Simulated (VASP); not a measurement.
Given:

```
TaC
1.0
    0.00000     2.23624     2.23624
    2.23624     0.00000     2.23624
    2.23624     2.23624     0.00000
Ta C
1 1
Direct
  0.00000   0.00000   0.00000
  0.50000   0.50000   0.50000
```

Calculation: TPSS meta-GGA, VASP's PBE PAW potentials (set 64) (plane waves; VASP). Run with 520 eV cut-off, 16×16×16 Γ-centred mesh, tetrahedra with Blöchl corrections, potentials Ta_pv C.

Unless said otherwise, spin-orbit coupling is left out, though it shifts the bands of the heavy elements here.

Q: Tabulate the total density of states (states/eV per cell) against energy (eV; zero at the valence-band maximum or, without a gap, the Fermi level).

A: 
```json
[
 {"E (eV)": "-9.95", "DOS (states/eV)": "0.00"},
 {"E (eV)": "-9.59", "DOS (states/eV)": "0.00"},
 {"E (eV)": "-9.24", "DOS (states/eV)": "0.00"},
 {"E (eV)": "-8.89", "DOS (states/eV)": "0.00"},
 {"E (eV)": "-8.54", "DOS (states/eV)": "0.07"},
 {"E (eV)": "-8.18", "DOS (states/eV)": "0.18"},
 {"E (eV)": "-7.83", "DOS (states/eV)": "0.30"},
 {"E (eV)": "-7.60", "DOS (states/eV)": "0.39"},
 {"E (eV)": "-7.24", "DOS (states/eV)": "0.71"},
 {"E (eV)": "-6.89", "DOS (states/eV)": "0.77"},
 {"E (eV)": "-6.54", "DOS (states/eV)": "0.82"},
 {"E (eV)": "-6.19", "DOS (states/eV)": "0.87"},
 {"E (eV)": "-5.83", "DOS (states/eV)": "0.58"},
 {"E (eV)": "-5.48", "DOS (states/eV)": "0.51"},
 {"E (eV)": "-5.13", "DOS (states/eV)": "2.91"},
 {"E (eV)": "-4.78", "DOS (states/eV)": "2.84"},
 {"E (eV)": "-4.42", "DOS (states/eV)": "1.72"},
 {"E (eV)": "-4.07", "DOS (states/eV)": "1.08"},
 {"E (eV)": "-3.72", "DOS (states/eV)": "0.78"},
 {"E (eV)": "-3.37", "DOS (states/eV)": "0.60"},
 {"E (eV)": "-3.13", "DOS (states/eV)": "0.52"},
 {"E (eV)": "-2.78", "DOS (states/eV)": "0.40"},
 {"E (eV)": "-2.43", "DOS (states/eV)": "0.26"},
 {"E (eV)": "-2.07", "DOS (states/eV)": "0.25"},
 {"E (eV)": "-1.72", "DOS (states/eV)": "0.38"},
 {"E (eV)": "-1.37", "DOS (states/eV)": "0.45"},
 {"E (eV)": "-1.02", "DOS (states/eV)": "0.54"},
 {"E (eV)": "-0.66", "DOS (states/eV)": "0.55"},
 {"E (eV)": "-0.31", "DOS (states/eV)": "0.58"},
 {"E (eV)": "0.04", "DOS (states/eV)": "0.64"},
 {"E (eV)": "0.39", "DOS (states/eV)": "0.69"},
 {"E (eV)": "0.75", "DOS (states/eV)": "0.78"},
 {"E (eV)": "1.10", "DOS (states/eV)": "0.95"},
 {"E (eV)": "1.33", "DOS (states/eV)": "1.07"},
 {"E (eV)": "1.69", "DOS (states/eV)": "0.85"},
 {"E (eV)": "2.04", "DOS (states/eV)": "1.15"},
 {"E (eV)": "2.39", "DOS (states/eV)": "1.59"},
 {"E (eV)": "2.75", "DOS (states/eV)": "1.55"},
 {"E (eV)": "3.10", "DOS (states/eV)": "1.90"},
 {"E (eV)": "3.45", "DOS (states/eV)": "2.01"}
]
```
Within 2 eV below the Fermi level the largest weight inside VASP's projection spheres is Ta d, then C p.

The compound is TaC in the rock salt structure. It was relaxed first. The electron count is odd and the run is not spin-polarised, which forces a metal.
